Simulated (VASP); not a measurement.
Method: PBE GGA, VASP's PBE PAW potentials (set 64) (plane waves; VASP 6.6.1).

VASP input:

POSCAR:
```
Zn36O35
1.0
  4.9323206973  -8.5430314063   0.0000000000
  4.9323206973   8.5430314063   0.0000000000
  0.0000000000   0.0000000000  10.5847754337
Zn O
36 35
Direct
  0.2215413536   0.1109591939   0.2506827378
  0.1118190021   0.2224308410   0.9994403356
  0.2242620998   0.1118845288   0.7495572450
  0.1109239418   0.2220982037   0.5017292216
  0.2215287982   0.4437037928   0.2506906704
  0.1107538141   0.5548785283   0.9996417796
  0.2240011431   0.4453177057   0.7496348472
  0.1108823084   0.5553446744   0.5007801559
  0.2220354952   0.7774822165   0.2503783132
  0.1107728317   0.8889698314   0.9995341072
  0.2220720656   0.7776080197   0.7507803493
  0.1108380791   0.8886583392   0.5007122876
  0.5561318332   0.1109914594   0.2507052543
  0.4451569036   0.2236071867   0.0047696963
  0.5543432857   0.1119299600   0.7496196306
  0.4521275454   0.2376260371   0.4942851069
  0.5553898522   0.4441941344   0.2711254399
  0.4449955202   0.5544048157   0.0050025731
  0.5552995266   0.4440874403   0.7527958302
  0.4518881599   0.5476353868   0.4945528785
  0.5558955164   0.7782417753   0.2507426359
  0.4447296236   0.8888540813   0.9995616655
  0.5543135386   0.7756451816   0.7496096223
  0.4444377969   0.8887415149   0.5007517192
  0.8887022116   0.1106572062   0.2499166883
  0.7773296187   0.2224209008   0.9994185856
  0.8888130688   0.1109213561   0.7511340932
  0.7779184224   0.2220169280   0.5017778354
  0.8887308564   0.4435538690   0.2507208815
  0.7760240488   0.5544044995   0.0049939015
  0.8878206202   0.4452402951   0.7496533124
  0.7622402226   0.5476079401   0.4945065917
  0.8888420531   0.7781918424   0.2506772881
  0.7771749004   0.8877624474   0.9993236331
  0.8878169628   0.7755511874   0.7495444768
  0.7776510569   0.8888138489   0.5016485239
  0.2257892137   0.1137642245   0.4409120574
  0.1111534435   0.2221744804   0.1896526069
  0.2245040376   0.1120184066   0.9395507150
  0.1113952055   0.2221638699   0.6907543637
  0.2258179879   0.4453116869   0.4408378459
  0.1106592553   0.5548614126   0.1901636091
  0.2243464274   0.4455041939   0.9396478761
  0.1107792848   0.5550927971   0.6899243792
  0.2220796889   0.7775552667   0.4399607601
  0.1107589472   0.8888917379   0.1900942057
  0.2220136911   0.7775067729   0.9401521760
  0.1108547501   0.8889043428   0.6898479307
  0.5547290569   0.1137684635   0.4410156485
  0.4468453582   0.2270023312   0.1954535246
  0.5541828676   0.1119117533   0.9396357379
  0.4458310357   0.2249839546   0.6840563369
  0.4468158481   0.5530182487   0.1956974053
  0.5554204028   0.4442279460   0.9408652628
  0.4457207506   0.5538290974   0.6841114651
  0.5543969935   0.7738043516   0.4409491135
  0.4447016629   0.8889836446   0.1901520276
  0.5540058772   0.7751209291   0.9396653120
  0.4445500444   0.8889657826   0.6898776362
  0.8888607739   0.1108516277   0.4400814802
  0.7776301933   0.2220332961   0.1896246095
  0.8888630484   0.1108775590   0.9404776305
  0.7774256323   0.2221434983   0.6907471987
  0.8859577983   0.4450600061   0.4409074088
  0.7726514999   0.5527992740   0.1957282489
  0.8878345740   0.4455183069   0.9396512120
  0.7745621905   0.5537031140   0.6840906510
  0.8858380930   0.7737685538   0.4409095627
  0.7773914155   0.8882815006   0.1896647843
  0.8877552698   0.7751603477   0.9396489460
  0.7774336024   0.8883280511   0.6905933560
```

KPOINTS:
```
Automatic mesh
0
Gamma
1 1 1
0 0 0
```

**INCAR**
```
NELM = 100   # most electronic steps
LREAL = Auto   # projection in real space or not
ISPIN = 2
LCHARG = F
NUPDOWN = 1
ALGO = Fast
PREC = Normal
LHYPERFINE = T
SIGMA = 0.05   # width (eV)
LASPH = T
ISMEAR = 0   # Gaussian
SYSTEM = Zn36O35
NELECT = 643.0
GGA = PE   # PBE
LMAXMIX = 4   # l cut-off of mixed one-centre charges
NELMIN = 4
ENCUT = 400   # plane-wave cut-off (eV)
LWAVE = T
EDIFF = 1E-6   # SCF stop (eV)
MAGMOM = 71*0.0141
LORBIT = 11
ISYM = 0
```

POTCAR, in this order: Zn O (PBE.64 set). Program: vasp_gam. Read from the step before: WAVECAR.

What will the output report for the largest plane-wave count and the FFT grid (NGX, NGY, NGZ)?

The largest plane-wave count comes out as 8073 (the Gamma-only program stores just half of the sphere of plane waves) and the FFT grid (NGX, NGY, NGZ) comes out as 48 × 48 × 54.

The cell is a supercell with a defect, built from ZnO (wurtzite): vac_O, charge -1.
